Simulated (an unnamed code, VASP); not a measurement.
# Cross-check of InS (In2S2 bilayer, AB) between VASP and the unnamed code

Aim: how closely do two programs agree when they are given the same cell, functional and k mesh? The structure shown is the end of the unnamed-code relaxation below.

Program: the unnamed code. Level of theory: plane waves, with VASP 6.6.1 beside it; PBE with D3(BJ). Results are calculated unless marked as measured.

## Step 1: Starting point

The cell holds 8 atoms: 4 S and 4 In. Cell: a = 3.878 Å, b = 3.878 Å, c = 57.025 Å, α = 90.0°, β = 90.0°, γ = 120.0°. Vacuum lies along c.

Coordinates:

```cif
data_structure
_symmetry_space_group_name_H-M 'P 1'
_symmetry_Int_Tables_number 1
_cell_length_a 3.8775
_cell_length_b 3.8775
_cell_length_c 57.0251
_cell_angle_alpha 90.000
_cell_angle_beta 90.000
_cell_angle_gamma 120.000
_cell_volume 742.53
loop_
_atom_site_label
_atom_site_type_symbol
_atom_site_fract_x
_atom_site_fract_y
_atom_site_fract_z
_atom_site_occupancy
S1 S 0.33333 0.66667 0.38403 1
S2 S 0.33333 0.66667 0.47475 1
S3 S 0.66667 0.33333 0.52524 1
S4 S 0.66667 0.33333 0.61598 1
In5 In 0.00000 0.00000 0.40493 1
In6 In 0.00000 0.00000 0.45398 1
In7 In 0.33333 0.66667 0.54602 1
In8 In 0.33333 0.66667 0.59508 1
```

## Step 2: unnamed code: relaxation, PBE with D3(BJ)

The unnamed code runs on its default PAW (the set named soft_2) files.

This run makes the geometry at which the two programs are then compared.

input.yaml reads:

```yaml
crystal:
  lattice:
    - [3.9, 0.0, 0.0]
    - [-1.95, 3.3774990748, 0.0]
    - [0.0, 0.0, 57.0251121992]
  atoms:
    - { symbol: S, position: [0.3333333333, 0.6666666667, 0.3857949446] }
    - { symbol: In, position: [0.0, 0.0, 0.4048440618] }
    - { symbol: In, position: [0.0, 0.0, 0.454646682] }
    - { symbol: S, position: [0.3333333333, 0.6666666667, 0.4736957992] }
    - { symbol: S, position: [0.6666666667, 0.3333333333, 0.5263042008] }
    - { symbol: In, position: [0.3333333333, 0.6666666667, 0.545353318] }
    - { symbol: In, position: [0.3333333333, 0.6666666667, 0.5951559382] }
    - { symbol: S, position: [0.6666666667, 0.3333333333, 0.6142050554] }
  periodic: [true, true, false]
kpoints:
  mp_grid: { grid: [12, 12, 1] }
hamiltonian:
  xc: pbe
  dispersion: d3bj
scf:
  occupations: { method: fermi_dirac, width: 0.05 }
  convergence: { dr2_threshold: 1.0e-09 }
relax:
  f_tol: 0.004
  max_steps: 90
  cell: {}
output:
  write_potential: true
  write_density: true
  volumetric_format: npy
```

Started as:

```bash
$ dft run input.yaml --threads 4 --pin off --max-ram 8192MiB --backend cpu --events-out ev --progress --plain --runs-dir out
```

Numbers of over 12 decimals in the logs are rounded to 6 here.

The program printed:

```text
Warning: relax.cell: scf.convergence.dr2_threshold = 1e-9 eV is looser than the 1.50899039986e-10 eV advised for a relaxation that steers and ends on the stress (1e-10 eV for each atom of the cell: 8, times the square of relax.cell.stress_2d_tol = 0.05 N/m over 23.0 Å (the atoms' height at the walk's start and 5 Å past either face), 2.172e-2 GPa, over a crystal's default 0.05). What an SCF threshold leaves in a stress goes as its square root, and in the free energy as the threshold itself, and one threshold admits the most on a small cell: [figures from the program's tests cut] Set scf.convergence.dr2_threshold to 1.50899039986e-10 eV or tighter. [rest of the remark cut]
Engine: dft, x86_64-unknown-linux-gnu
Pseudopotentials: kind: paw
Pseudopotential: S, paw, valence charge 6, recommended cutoff 420 eV (normal), S.paw
Pseudopotential: In, paw, valence charge 13, recommended cutoff 420 eV (normal), In.paw
Functional definition: PBE
  parameter kappa = 0.804
  parameter beta = 0.066725
  exchange = pbe_x(kappa = kappa, mu = beta*pi^2/3)
  correlation = pbe_c(beta = beta)
Crystal: 8 atoms, lattice volume = 751.149 Å³
Basis set: ecut = 420 eV, 14891 PW (Γ), exchange–correlation on 54×54×768 points (8 copies of the dense FFT grid, shifted against one another)
Bands: 46, of which v1, the nominal top of the filled ones, is band 38 counted from 1 (37 counted from 0)
Symmetry: 6 space group operations
Space group: P3m1 (ITA 156), of the structure as read, at distance tolerance 9.1e-5 Å
k-points: 19 of 144 (time reversal used)
Non-local potential: S, projectors of the file, l = 0: 2, l = 1: 2, l = 2: 2
Non-local potential: In, projectors of the file, l = 0: 2, l = 1: 2, l = 2: 2, l = 3: 2
PAW form: soft (Blöchl's): semilocal exchange-correlation on the pseudo side does not see the compensation charge
PAW one-centre angular grid: S, 110 points (default); XC on 64 Gauss nodes
PAW one-centre angular grid: In, 590 points (default); XC on 64 Gauss nodes
Initial density: superposition of atomic densities (neutral atoms: chi_scale 0, normalization atom), corrected by the library's trained network
Initial wavefunctions: pseudopotential atomic-orbital guess
Functional: x = pbe(κ = 0.804, μ = 0.219515), c = pbe(β = 0.066725)
SCF iter   1: F=—  HF=-26005.664090 eV  |F-HF|=—  |Δ(HF+E_count)|=         —  Δρ=1.06e-3  dr2=2.73e-2  ethr=1.77e-3  ⟨swp⟩=14.2  Hψ=5737  notcnv=0
preconditioner: auto → Resta (q_TF=auto, 1.862 Å⁻¹)  ε∞=1.8  [insulator: Δε(μ)=1.104 eV  Ē_g=13.493 eV  σ=0.050 eV  W_gap=1.00  n_scr=38 (ndim 8)  ℏωp=11.8 eV  f_vac=0.708  D(μ)=0.00/eV (n_scr^D=0)  ε∞_Penn≈1.8  vacuum switching on, ρ_ref=1.3e-2 e/Å³]
SCF iter   2: F=—  HF=-26005.663841 eV  |F-HF|=—  |Δ(HF+E_count)|=   2.49e-4  Δρ=6.37e-4  dr2=3.37e-2  ethr=3.60e-5  ⟨swp⟩=3.5  Hψ=2016  notcnv=0  defer=64
SCF iter   3: F=—  HF=-26005.660744 eV  |F-HF|=—  |Δ(HF+E_count)|=   3.10e-3  Δρ=3.24e-4  dr2=5.72e-3  ethr=3.60e-5  ⟨swp⟩=2.5  Hψ=1117  notcnv=0  defer=64
SCF iter   4: F=—  HF=-26005.660519 eV  |F-HF|=—  |Δ(HF+E_count)|=   2.26e-4  Δρ=1.52e-4  dr2=1.85e-4  ethr=7.53e-6  ⟨swp⟩=2.4  Hψ=1051  notcnv=0  defer=64
SCF iter   5: F=—  HF=-26005.660959 eV  |F-HF|=—  |Δ(HF+E_count)|=   4.41e-4  Δρ=5.83e-5  dr2=3.19e-5  ethr=2.44e-7  ⟨swp⟩=3.3  Hψ=1973  notcnv=0  defer=64
SCF iter   6: F=—  HF=-26005.661030 eV  |F-HF|=—  |Δ(HF+E_count)|=   7.03e-5  Δρ=2.29e-5  dr2=2.86e-5  ethr=4.20e-8  ⟨swp⟩=2.9  Hψ=1788  notcnv=0  defer=64
SCF iter   7: F=—  HF=-26005.661029 eV  |F-HF|=—  |Δ(HF+E_count)|=   5.57e-7  Δρ=1.54e-5  dr2=1.81e-5  ethr=3.77e-8  ⟨swp⟩=2.8  Hψ=1243  notcnv=0  defer=64
SCF iter   8: F=—  HF=-26005.661033 eV  |F-HF|=—  |Δ(HF+E_count)|=   4.18e-6  Δρ=7.73e-6  dr2=3.00e-6  ethr=2.38e-8  ⟨swp⟩=1.5  Hψ=968  notcnv=0  defer=64
SCF iter   9: F=—  HF=-26005.661193 eV  |F-HF|=—  |Δ(HF+E_count)|=   1.60e-4  Δρ=3.15e-6  dr2=1.74e-7  ethr=3.95e-9  ⟨swp⟩=2.9  Hψ=1709  notcnv=0  defer=64
SCF iter  10: F=—  HF=-26005.661193 eV  |F-HF|=—  |Δ(HF+E_count)|=   3.31e-9  Δρ=2.00e-6  dr2=9.41e-8  ethr=2.28e-10  ⟨swp⟩=2.6  Hψ=1491  notcnv=0  defer=64
SCF iter  11: F=—  HF=-26005.661193 eV  |F-HF|=—  |Δ(HF+E_count)|=   6.96e-9  Δρ=5.30e-7  dr2=8.06e-9  ethr=1.24e-10  ⟨swp⟩=2.6  Hψ=1608  notcnv=0  defer=64
SCF iter  12: F=—  HF=-26005.661193 eV  |F-HF|=—  |Δ(HF+E_count)|=  3.75e-10  Δρ=1.92e-7  dr2=1.76e-9  ethr=1.06e-11  ⟨swp⟩=3.1  Hψ=1719  notcnv=0  defer=64
[...]
Initial wavefunctions: pseudopotential atomic-orbital guess (no wavefunctions were taken with the density)
iter 1 solved again at ethr=1.95e-7 eV; its pass at ethr=3.10e-3 eV (dr2=1.48e-4 eV) is discarded
SCF iter   1: F=—  HF=-26005.780047 eV  |F-HF|=—  |Δ(HF+E_count)|=         —  Δρ=9.38e-6  dr2=1.15e-7  ethr=1.95e-7  ⟨swp⟩=5.6  Hψ=9223  notcnv=0
SCF iter   2: F=—  HF=-26005.780035 eV  |F-HF|=—  |Δ(HF+E_count)|=   1.23e-5  Δρ=4.43e-6  dr2=2.36e-8  ethr=1.51e-10  ⟨swp⟩=4.2  Hψ=2904  notcnv=0
SCF iter   3: F=—  HF=-26005.780035 eV  |F-HF|=—  |Δ(HF+E_count)|=   3.13e-8  Δρ=7.48e-7  dr2=3.26e-9  ethr=3.11e-11  ⟨swp⟩=2.2  Hψ=1673  notcnv=0
SCF iter   4: F=—  HF=-26005.780035 eV  |F-HF|=—  |Δ(HF+E_count)|=   1.23e-9  Δρ=2.87e-7  dr2=3.10e-9  ethr=1.32e-12  ⟨swp⟩=17.9  Hψ=8269  notcnv=0
SCF iter   5: F=—  HF=-26005.780035 eV  |F-HF|=—  |Δ(HF+E_count)|=  1.16e-10  Δρ=1.47e-7  dr2=1.04e-9  ethr=4.08e-12  ⟨swp⟩=2.0  Hψ=1028  notcnv=0
SCF iter   6: F=-26005.780035 eV  HF=-26005.780035 eV  |F-HF|=1.71e-10  |Δ(HF+E_count)|=  2.69e-10  Δρ=6.10e-8  dr2=4.53e-11  ethr=1.32e-12  ⟨swp⟩=8.7  Hψ=5190  notcnv=0
SCF 6 converged in 6 iterations: F = -26005.780035 eV  dr2 = 4.53e-11
relax step   6: F+E_penalty+E_count = -26005.78003497 eV  Δ(F+E_penalty+E_count) = +4.926e-4 eV  max|allowed force component| = 1.567e-3 eV/Å  Δτ_max = 0.0000 Å  P = +0.018 N/m  Ω = 742.525 Å³  fix = [c, alpha, beta]  reactions: c +0.000 N/m  stress off target by 1.80e-2 N/m on what of the cell is left free  SCF on the basis re-selected at this cell (its energy is not comparable with the rows above)  (6 SCF iters)
basis re-selected at this cell: Δ(F+E_penalty+E_count) = +4.926e-4 eV, ΔP = -0.002 N/m vs the last step (what re-selecting the basis moved, of the pressure what is left beyond the Pulay correction that the steps carried, after the strain that the cell walked since its last selection, with what the two solves' SCF thresholds leave and, on support functions, any second-order correction that the steps lacked; it is no m [...]
WARN: The output density's exchange-correlation potential varies sharply where the density is thin. Do not read a vacuum level from v_tot or v_xc, or from such a field of the output density. On a cell that repeats whose density bears no net charge and no dipole along the vacuum's axis use v_es (v_loc + v_h of the components); under efield.dipole_correction with no amplitude use v_es + v_field, which holds any externa [...]
SCF converged after 6 iterations
Free energy (F): -26005.780035 eV
Harris-Foulkes:  -26005.780035 eV  (|F-HF|=1.71e-10)
Internal energy: -26005.780035 eV  (E = F + TS)
E sigma→0 (E₀):  -26005.780035 eV
Entropy (-TS):   -0.000000 eV (-0.000 meV/atom)
Fermi energy:    -5.350582 eV
--- Per-component energies (eV) ---
  E_band       = -1194.555088
  E_kinetic    = 1396.571931
  E_local      = -371755.368094  (includes V_loc(G=0)·N_el)
  E_nonlocal   = 1584.750287
  E_hartree    = 184780.407071
  E_xc         = -1247.277954
  E_vxc        = -743.824526  (∫ρ·V_xc dr)
  E_paw        = -19023.692502  (= ΣΔE_a)
  E_vpaw       = -1237.499009  (= ΣTr[D̂ρ^β])
  E_aug_tail   = 0.000111  (compensation charges beyond the density's cutoff)
  E_ewald      = 178260.789920
  E_disp       = -1.960804  (pairwise vdW)
  E_smearing   = -0.000000  (= −TS)
  E_closure    = 0.000000  (closes the sum)
  Σ components = -26005.780035   (vs F -26005.780035, Δ=0.00e0)
--- Forces (eV/Å), atoms counted from 1 ---
  atom   1  S      0.00000000     0.00000000    -0.00155008
  atom   2  In    -0.00000000    -0.00000000    -0.00094549
  atom   3  In    -0.00000000    -0.00000000    -0.00059851
  atom   4  S      0.00000000     0.00000000     0.00053641
  atom   5  S      0.00000000     0.00000000    -0.00063641
  atom   6  In    -0.00000000    -0.00000000     0.00066747
  atom   7  In    -0.00000000    -0.00000000     0.00095998
  atom   8  S      0.00000000     0.00000000     0.00156664
  max |Σ_I F_I| component: 1.16e-8 eV/Å
--- 2D stress c σ (N/m, compression-positive) ---
        0.018046      -0.000000       0.000000
       -0.000000       0.018046      -0.000000
        0.000000      -0.000000       0.000000
  P = ½ c Tr σ = 0.0180 N/m
--- Band table (eV; the first three rows and the last of 19) ---
  k-point 0: bands = [... 34 lower, -7.0570, -7.0570, -6.8230, -6.1347, -4.7371, -4.1729, -3.1497, -3.1070, ... 4 higher]
  k-point 1: bands = [... 34 lower, -7.1673, -7.1214, -6.6709, -6.1002, -4.3836, -3.9545, -2.8259, -2.7729, ... 4 higher]
  k-point 2: bands = [... 34 lower, -7.3589, -7.2929, -6.5651, -6.1363, -3.7959, -3.5804, -2.4909, -2.4438, ... 4 higher]
  k-point 18: bands = [... 34 lower, -7.8755, -7.7906, -7.3192, -7.2068, -3.7079, -3.6766, -2.8788, -2.8720, ... 4 higher]
  the weakly bound empty levels are not read free of the cell's end (no_gap_told)
--- Relaxed structure (5 steps of the walk, 5 accepted, 1 SCFs on fresh bases) ---
  F+E_penalty+E_count = -26005.78003497 eV   max|allowed force component| = 1.567e-3 eV/Å   (the final SCF, on the basis selected at the relaxed cell)
  cell:  # Å, volume = 742.5251 Å³
    - [3.877548, 0.0, 0]
    - [-1.938774, 3.358055, 0]
    - [0, 0, 57.0251121992]
  atoms:
    - { symbol: S, position: [0.333333, 0.666667, 0.384027] }
    - { symbol: In, position: [-1.850371707600888e-17, -3.238150488543893e-17, 0.404926] }
    - { symbol: In, position: [-1.850371707600888e-17, -3.238150488543893e-17, 0.453980] }
    - { symbol: S, position: [0.333333, 0.666667, 0.474747] }
    - { symbol: S, position: [0.666667, 0.333333, 0.525244] }
    - { symbol: In, position: [0.333333, 0.666667, 0.546022] }
    - { symbol: In, position: [0.333333, 0.666667, 0.595078] }
    - { symbol: S, position: [0.666667, 0.333333, 0.615976] }
```

Run time: 4 min. Hardware: 4 threads of Intel Xeon at 2.50GHz (Skylake/Cascade Lake), shared host; peak memory 1.5 GiB.

In the SCF lines HF is the Harris–Foulkes energy and dr2 the Hartree energy of the density residual, in eV; the loop may stop once dr2 is under the threshold and the program's other checks hold. Hψ counts applications of the Hamiltonian.

(Continued in part 2 of 2.)

[Lines on the potential files, build, host, timing and source positions are cut from VASP's logs without a mark.]

[Logs are printed without paths, hosts, clocks, repeated set-up lines and the standing remarks that a program may print on its own settings, such as how far it seeks lower states.]

[Hosts, paths, dates, database ids (printed as entryN), source tags and the programs' standing remarks are cut or masked in the printed files.]

[VASP runs that did not converge can be left out without a line of their own.]
